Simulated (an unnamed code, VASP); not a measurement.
# InSbCl2 (honeycomb InSb sheet capped with Cl on both sides) in two plane-wave programs, part 2 of 2

Wanted: the spread between two codes on one cell, functional and k mesh. Of the first pair: The structure shown is the start of the unnamed-code relaxation below; VASP solves that cell, so the two are compared at the walk's first step.

VASP 6.6.1 and the unnamed code.

So far. Step 4 (Comparison): The forces differ by 6.1 meV/Å r.m.s., which is 1.9 % of the r.m.s. force of 0.317 eV/Å (both taken over all components). Where the cell holds vacuum, a pressure given here is an average over it and none of the material. Step 5 (unnamed code: relaxation, PBE): This is the run of step 2 again, met here at its other cell.

## 6. VASP: single point, PBE, cell relaxed in part, pair 2

Level of this step: PBE; plane waves and PAW (In_d, Sb, Cl) (VASP).

The same cell, functional, mesh and smearing now go to VASP, with its own data sets.

INCAR reads:

```
SYSTEM = InSbCl2
PREC = Accurate
ENCUT = 500
EDIFF = 1E-06
NELM = 120
ISMEAR = -1
SIGMA = 0.05
LREAL = .FALSE.
ALGO = Normal
GGA = PE
NBANDS = 22
LORBIT = 11
LWAVE = .FALSE.
LCHARG = .FALSE.
ISIF = 2
LASPH = .TRUE.
GGA_COMPAT = .FALSE.
EFERMI = MIDGAP
```

POSCAR reads:

```
InSbCl2
1.0
    4.8890066943      0.0000000000      0.0000000000
   -2.4445033472      4.2340039966      0.0000000000
    0.0000000000      0.0000000000     18.4500000000
In Sb Cl
1 1 2
Direct
    0.3333333333      0.6666666667      0.5197360295
    0.6666666667      0.3333333333      0.4802809533
    0.3333333333      0.6666666667      0.6481733540
    0.6666666667      0.3333333333      0.3518096632
```

KPOINTS reads:

```
Automatic mesh
0
Gamma
4 4 1
0 0 0
```

PAW data sets: In_d, Sb and Cl (PBE family, release 64).

On the command line:

```bash
$ mpirun -np 1 vasp_std
```

Numbers of over 12 decimals in the logs are rounded to 6 here.

Log:

```text
[... set-up lines as in an earlier step ...]
 entering main loop
       N       E                     dE             d eps       ncg     rms          rms(c)
DAV:   1     0.254894501078E+03    0.25489E+03   -0.11418E+04   192   0.107E+03
DAV:   2     0.258586881032E+02   -0.22904E+03   -0.21833E+03   246   0.242E+02
DAV:   3    -0.118383749962E+02   -0.37697E+02   -0.37207E+02   214   0.107E+02
DAV:   4    -0.132171410636E+02   -0.13788E+01   -0.13761E+01   214   0.288E+01
[...]
DAV:  20    -0.125040311270E+02   -0.18221E-05   -0.24021E-07   154   0.238E-03    0.817E-04
DAV:  21    -0.125040324341E+02   -0.13071E-05   -0.19331E-07   148   0.275E-03    0.403E-04
DAV:  22    -0.125040325770E+02   -0.14295E-06   -0.73926E-08   160   0.154E-03
   1 F= -.12504033E+02 E0= -.12500011E+02  d E =-.804278E-02
```

Hardware: 1 MPI rank of Intel Xeon Platinum 8488C (Sapphire Rapids), shared host.

OUTCAR, selected parts (step 6):

```text
  Total       -0.0634379     -0.0634379     -0.1427456      0.0000000     -0.0000000      0.0000000
  in kB       -0.2661283     -0.2661283     -0.5988320      0.0000000     -0.0000000      0.0000000
  external PRESSURE =      -0.3770295 kB  Pullay stress =       0.0000000 kB

 POSITION                                       TOTAL-FORCE (eV/Angst)
 -----------------------------------------------------------------------------------
     -0.00000      2.82267      9.58913        -0.000000     -0.000000      0.013312
      2.44450      1.41133      8.86118         0.000000     -0.000000     -0.005837
     -0.00000      2.82267     11.95880         0.000000      0.000000     -0.022559
      2.44450      1.41133      6.49089        -0.000000      0.000000      0.015084
 -----------------------------------------------------------------------------------
    total drift:                               -0.000000     -0.000000      0.000718

  FREE ENERGIE OF THE ION-ELECTRON SYSTEM (eV)
  ---------------------------------------------------
  free  energy   TOTEN  =       -12.5040325770 eV

  energy  without entropy=      -12.4959897926  energy(sigma->0) =      -12.50001118

[... 1 part as in an earlier step ...]

[... 2 further parts left out ...]
[key lines of the parts left out:]
E-fermi :  -3.5152
```

The gap is read on the k-mesh alone, so it is an upper bound where the band edges lie off the mesh.

## 7. Comparison

What differs besides the data sets and the points named for the pairs above, as far as they apply: the data sets hold 42 valence electrons in the unnamed code (on its PAW soft_1 files) and 32 in VASP; the cutoff is 420 eV in the unnamed code and 500 eV in VASP; the unnamed code's pressure holds a Pulay correction, VASP's none. Total energies have different zeros and are not compared.

Compared:

```csv
quantity,unnamed code,VASP,difference
pressure (GPa),-0.01,-0.04,+0.03
gap on the k mesh (eV),0.155,0.158,-0.003
```

The largest component of a force difference here is 15 meV/Å. A gap on the mesh is an upper bound, since the band edges may lie between its points. Where the cell holds vacuum, a pressure given here is an average over it and none of the material.

## 8. The unnamed code: relaxation, PBE

This run makes the geometry at which the two programs are then compared.

The structure compared here is the end of the unnamed-code relaxation.

input.yaml reads:

```yaml
crystal:
  lattice:
    - [4.8890066943, 0.0, 0.0]
    - [-2.4445033472, 4.2340039966, 0.0]
    - [0.0, 0.0, 18.45]
  atoms:
    - { symbol: In, position: [0.3333333333, 0.6666666667, 0.5197360295] }
    - { symbol: Sb, position: [0.6666666667, 0.3333333333, 0.4802809533] }
    - { symbol: Cl, position: [0.3333333333, 0.6666666667, 0.648173354] }
    - { symbol: Cl, position: [0.6666666667, 0.3333333333, 0.3518096632] }
kpoints:
  mp_grid: { grid: [6, 6, 1] }
scf:
  occupations: { method: fermi_dirac, width: 0.05 }
  max_iter: 100
  lower_state_search: "off"
hamiltonian:
  xc: pbe
  pseudopotentials: { kind: paw, paw: { folder: soft_1 } }
relax:
  adjacent_minimum: "off"
  f_tol: 0.01
  max_steps: 60
  cell: { fix: [c, alpha, beta] }
```

On the command line:

```bash
$ dft run input.yaml --threads 4 --pin off --max-ram 10240MiB --backend cpu --events-out ev --progress --plain --runs-dir out
```

Log:

```text
[...]
Crystal: 4 atoms, lattice volume = 381.916 Å³
Basis set: ecut = 420 eV, 7459 PW (Γ), exchange–correlation on 72×72×250 points (8 copies of the dense FFT grid, shifted against one another)
Bands: 26, of which v1, the nominal top of the filled ones, is band 21 counted from 1 (20 counted from 0)
Symmetry: 6 space group operations
[...]
k-points: 7 of 36 (time reversal used)
[...]
--- Relaxed structure (4 steps of the walk, 4 accepted, 1 SCFs on fresh bases) ---
[...]
cell:  # Å, volume = 379.7693 Å³
    - [4.875245, 2.8786400423856268e-11, 0]
    - [-2.437622, 4.222086, 0]
    - [0, 0, 18.45]
  atoms:
    - { symbol: In, position: [0.333333, 0.666667, 0.519983] }
    - { symbol: Sb, position: [0.666667, 0.333333, 0.480034] }
    - { symbol: Cl, position: [0.333333, 0.666667, 0.648339] }
    - { symbol: Cl, position: [0.666667, 0.333333, 0.351643] }
[key lines of the parts left out:]
SCF converged after 6 iterations
Free energy (F): -14243.673137 eV
Fermi energy:    -2.907200 eV
P = ⅓ Tr σ = -0.0008 GPa (-0.008 kbar)
```

It took 6.5 s on 4 threads of Arm Neoverse V2, shared host; peak memory 0.63 GiB.

## 9. VASP: single point, PBE, cell relaxed in part, pair 3

The same cell, functional, mesh and smearing now go to VASP, with its own data sets.

INCAR is that of step 6.

POSCAR reads:

```
InSbCl2
1.0
    4.8752447035      0.0000000000      0.0000000000
   -2.4376223518      4.2220857629      0.0000000000
    0.0000000000      0.0000000000     18.4500000000
In Sb Cl
1 1 2
Direct
    0.3333333333      0.6666666667      0.5199833054
    0.6666666667      0.3333333333      0.4800340773
    0.3333333333      0.6666666667      0.6483394899
    0.6666666667      0.3333333333      0.3516431274
```

KPOINTS reads:

```
Automatic mesh
0
Gamma
6 6 1
0 0 0
```

On the command line:

```bash
$ mpirun -np 1 vasp_std
```

Log:

```text
[... set-up lines as in an earlier step ...]
 entering main loop
       N       E                     dE             d eps       ncg     rms          rms(c)
DAV:   1     0.259064582585E+03    0.25906E+03   -0.11266E+04   316   0.107E+03
DAV:   2     0.259877959636E+02   -0.23308E+03   -0.22631E+03   426   0.246E+02
DAV:   3    -0.118666136475E+02   -0.37854E+02   -0.37372E+02   392   0.109E+02
DAV:   4    -0.132804478854E+02   -0.14138E+01   -0.14120E+01   376   0.297E+01
[...]
DAV:  20    -0.125623117569E+02   -0.18527E-05   -0.19319E-07   268   0.289E-03    0.110E-03
DAV:  21    -0.125623135803E+02   -0.18234E-05   -0.28542E-07   256   0.209E-03    0.127E-03
DAV:  22    -0.125623137488E+02   -0.16854E-06   -0.10314E-07   274   0.152E-03
   1 F= -.12562314E+02 E0= -.12560758E+02  d E =-.311145E-02
```

Parts of OUTCAR (step 9):

```text
  Total       -0.0608900     -0.0608900     -0.0985553      0.0000000      0.0000000      0.0000000
  in kB       -0.2568839     -0.2568839     -0.4157867      0.0000000      0.0000000      0.0000000
  external PRESSURE =      -0.3098515 kB  Pullay stress =       0.0000000 kB

 POSITION                                       TOTAL-FORCE (eV/Angst)
 -----------------------------------------------------------------------------------
     -0.00000      2.81472      9.59369        -0.000000      0.000000      0.011656
      2.43762      1.40736      8.85663        -0.000000      0.000000     -0.004175
     -0.00000      2.81472     11.96186        -0.000000     -0.000000     -0.014214
      2.43762      1.40736      6.48782         0.000000     -0.000000      0.006733
 -----------------------------------------------------------------------------------
    total drift:                               -0.000000     -0.000000      0.000871

  FREE ENERGIE OF THE ION-ELECTRON SYSTEM (eV)
  ---------------------------------------------------
  free  energy   TOTEN  =       -12.5623137488 eV

  energy  without entropy=      -12.5592023016  energy(sigma->0) =      -12.56075803

[... 3 further parts left out ...]
[key lines of the parts left out:]
E-fermi :  -3.4880
```

## 10. Side by side

What differs besides the data sets and the points named for the pairs above, as far as they apply: the data sets hold 42 valence electrons in the unnamed code (on its PAW soft_1 files) and 32 in VASP. Total energies have different zeros and are not compared.

Both answers:

```csv
quantity,unnamed code,VASP,difference
pressure (GPa),0.00,-0.03,+0.03
gap on the k mesh (eV),0.192,0.196,-0.003
```

The largest component of a force difference here is 15 meV/Å. A gap on the mesh is an upper bound, since the band edges may lie between its points. Where the cell holds vacuum, a pressure given here is an average over it and none of the material.

## 11. What came out

| Property | Result |
| --- | --- |
| r.m.s. force difference (single point, PBE, start cell, pair 1) | 1.9 % of the r.m.s. force |
| difference in gap on the k mesh (single point, PBE, cell relaxed in part, pair 2) | -0.0027 eV |
| r.m.s. force difference (single point, PBE, cell relaxed in part, pair 2) | 6.4 meV/Å |
| difference in gap on the k mesh (single point, PBE, cell relaxed in part, pair 3) | -0.0032 eV |
| r.m.s. force difference (single point, PBE, cell relaxed in part, pair 3) | 6.3 meV/Å |

In words: The r.m.s. force difference is 1.9 % of the r.m.s. force (single point, PBE, start cell, pair 1), within the 3 % picked in this series as the mark of a large difference. The data sets hold unlike numbers of valence electrons (42 in the unnamed code and 32 in VASP), so part of the differences may come from the potentials. 1 further pair of this series is not shown here. How closely two codes agree says nothing of how well the functional describes the real material.

[Lines on the potential files, build, host, timing and source positions are cut from VASP's logs without a mark.]

[Logs are printed without paths, hosts, clocks, repeated set-up lines and the standing remarks that a program may print on its own settings, such as how far it seeks lower states.]

[Hosts, paths, dates, database ids (printed as entryN), source tags and the programs' standing remarks are cut or masked in the printed files.]

[VASP runs that did not converge can be left out without a line of their own.]
